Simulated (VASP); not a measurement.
A convergence study with VASP on Ir (fcc): one setting is varied, all else stays as given below, so the limit is that of these other settings.

```
CELL_PARAMETERS angstrom
      0.00000     1.92000     1.92000
      1.92000     0.00000     1.92000
      1.92000     1.92000     0.00000
ATOMIC_POSITIONS crystal
  Ir 0.00000 0.00000 0.00000
```

Method: PBE GGA, VASP's PBE PAW potentials (set 64) (plane waves; VASP). The tightest run used: 550 eV cut-off, 26×26×26 Γ-centred mesh, tetrahedra with Blöchl corrections, potentials Ir.

The reference is 26×26×26 mesh, which took about 40 core-seconds. Times come from single runs on busy shared machines, so they are rough: good to a factor of about 2.

**Question.** Of the settings 3×3×3 mesh; 4×4×4 mesh; 5×5×5 mesh; 6×6×6 mesh; 7×7×7 mesh; 8×8×8 mesh; 9×9×9 mesh; 10×10×10 mesh; 11×11×11 mesh; 12×12×12 mesh; 13×13×13 mesh; 14×14×14 mesh; 15×15×15 mesh; 16×16×16 mesh; 17×17×17 mesh; 18×18×18 mesh; 19×19×19 mesh; 20×20×20 mesh; 21×21×21 mesh; 22×22×22 mesh; 23×23×23 mesh; 24×24×24 mesh; 25×25×25 mesh; 26×26×26 mesh, which is the lowest that keeps the difference from the reference in the stress, largest component (GPa) within 0.2 from there on, and what does it cost?

**Answer.** 12×12×12 mesh; its cost over the reference is about 1/5.
```tsv
setting	difference in the stress, largest component (GPa)	cost over the reference
3×3×3 mesh	24.46	about 1/20
4×4×4 mesh	3.82	about 1/20
5×5×5 mesh	1.88	about 1/10
6×6×6 mesh	0.90	about 1/10
7×7×7 mesh	0.80	about 1/10
8×8×8 mesh	0.58	about 1/10
9×9×9 mesh	0.14	about 1/9
10×10×10 mesh	0.11	about 1/9
11×11×11 mesh	0.25	about 1/7
12×12×12 mesh	0.12	about 1/5
13×13×13 mesh	0.01	about 1/5
14×14×14 mesh	0.07	about 1/4
15×15×15 mesh	0.06	about 1/4
16×16×16 mesh	0.03	about 1/3
17×17×17 mesh	0.08	about 1/3
18×18×18 mesh	0.00	about 1/3
19×19×19 mesh	0.02	about 1/2
20×20×20 mesh	0.05	within a factor of 2
21×21×21 mesh	0.01	within a factor of 2
22×22×22 mesh	0.00	within a factor of 2
23×23×23 mesh	0.01	within a factor of 2
24×24×24 mesh	0.00	within a factor of 2
25×25×25 mesh	0.01	within a factor of 2
26×26×26 mesh	0.00	reference
```

Left out are rungs that failed or repeat a setting and relaxations that didn't move; long series are thinned to 24 rows.

The compound is Ir in the fcc structure. The cell was not relaxed at this level.
